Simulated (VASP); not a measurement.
A convergence study with VASP on CdS (wurtzite): one setting is varied, all else stays as given below, so the limit is that of these other settings. ε∞ is the independent-particle value. The coarse Γ-centred mesh gives too much weight to the small direct gap at Γ, so every ε∞ here is well above what a dense mesh would give; only the trend with the number of bands is meant.

```xyz
4
Lattice="2.0700 -3.5853 0.0000 2.0700 3.5853 0.0000 0.0000 0.0000 6.7200" Properties=species:S:1:pos:R:3 pbc="T T T"
Cd     2.0700    -1.1951     3.3600
Cd     2.0700     1.1951     0.0000
S      2.0700    -1.1951     5.8934
S      2.0700     1.1951     2.5334
```

Computed with PBEsol GGA, VASP's PBE PAW potentials (set 64) (plane waves; VASP). The tightest run used: 550 eV cut-off, 5×5×3 Γ-centred mesh, Gaussian smearing of 0.050 eV, potentials Cd S.

| setting | mean ε∞ | bands |
|---|---|---|
| NBANDS = 19 | 5.43 | 19 |
| NBANDS = 20 | 6.54 | 20 |
| NBANDS = 22 | 7.47 | 22 |
| NBANDS = 26 | 8.24 | 26 |

**Question.** These are the cheaper rows. Estimate the results at NBANDS = 146, and how far the last row shown lies from them.

**Answer.** 
```
quantity  tightest run  last row shown is off by
--------  ------------  ------------------------
mean ε∞           8.65                     -0.41
```

The compound is CdS in the wurtzite structure. The cell was not relaxed at this level.
